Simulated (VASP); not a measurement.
A convergence study with VASP on Sn (diamond): a few settings are varied, all else stays as given below, so the limit is that of these other settings. The cell's lengths are 1 % over those of the tabulated start and one atom is moved, so it is off equilibrium.

```yaml
crystal:
  lattice:
    - [0.00000, 3.27694, 3.27694]
    - [3.27694, 0.00000, 3.27694]
    - [3.27694, 3.27694, 0.00000]
  atoms:
    - { symbol: Sn, position: [0.00000, 0.00000, 0.00000] }
    - { symbol: Sn, position: [0.24075, 0.25925, 0.25925] }
```

These are LDA (Ceperley-Alder, Perdew-Zunger), VASP's LDA PAW potentials (set 64) (plane waves; VASP) values and carry that method's errors. The last row used: 900 eV cut-off, 6×6×6 Γ-centred mesh, Gaussian smearing of 0.050 eV, potentials Sn.

Energies of different potentials or hybrids have different zeros.

```json
[
 {"setting": "ENCUT = 520, POTCAR Sn_d", "E (eV/atom)": "-4.4412", "pressure (GPa)": "-1.43", "largest force (eV/Å)": "0.429", "plane waves": "1917"},
 {"setting": "ENCUT = 700, POTCAR Sn_d", "E (eV/atom)": "-4.4413", "pressure (GPa)": "-1.39", "largest force (eV/Å)": "0.428", "plane waves": "2972"},
 {"setting": "ENCUT = 900, POTCAR Sn_d", "E (eV/atom)": "-4.4412", "pressure (GPa)": "-1.39", "largest force (eV/Å)": "0.428", "plane waves": "4338"},
 {"setting": "ENCUT = 300, POTCAR Sn", "E (eV/atom)": "-4.4455", "pressure (GPa)": "-1.34", "largest force (eV/Å)": "0.434", "plane waves": "869"},
 {"setting": "ENCUT = 400, POTCAR Sn", "E (eV/atom)": "-4.4456", "pressure (GPa)": "-1.34", "largest force (eV/Å)": "0.434", "plane waves": "1303"},
 {"setting": "ENCUT = 520, POTCAR Sn", "E (eV/atom)": "-4.4456", "pressure (GPa)": "-1.34", "largest force (eV/Å)": "0.433", "plane waves": "1917"},
 {"setting": "ENCUT = 700, POTCAR Sn", "E (eV/atom)": "-4.4457", "pressure (GPa)": "-1.34", "largest force (eV/Å)": "0.433", "plane waves": "2972"},
 {"setting": "ENCUT = 900, POTCAR Sn", "E (eV/atom)": "-4.4457", "pressure (GPa)": "-1.34", "largest force (eV/Å)": "0.433", "plane waves": "4338"}
]
```

Left out are rungs that failed or repeat a setting and relaxations that didn't move; long series are thinned to 24 rows.

The compound is Sn in the diamond structure, grey tin, stable below 13 °C. The cell was not relaxed at this level, it is distorted from the ideal structure.
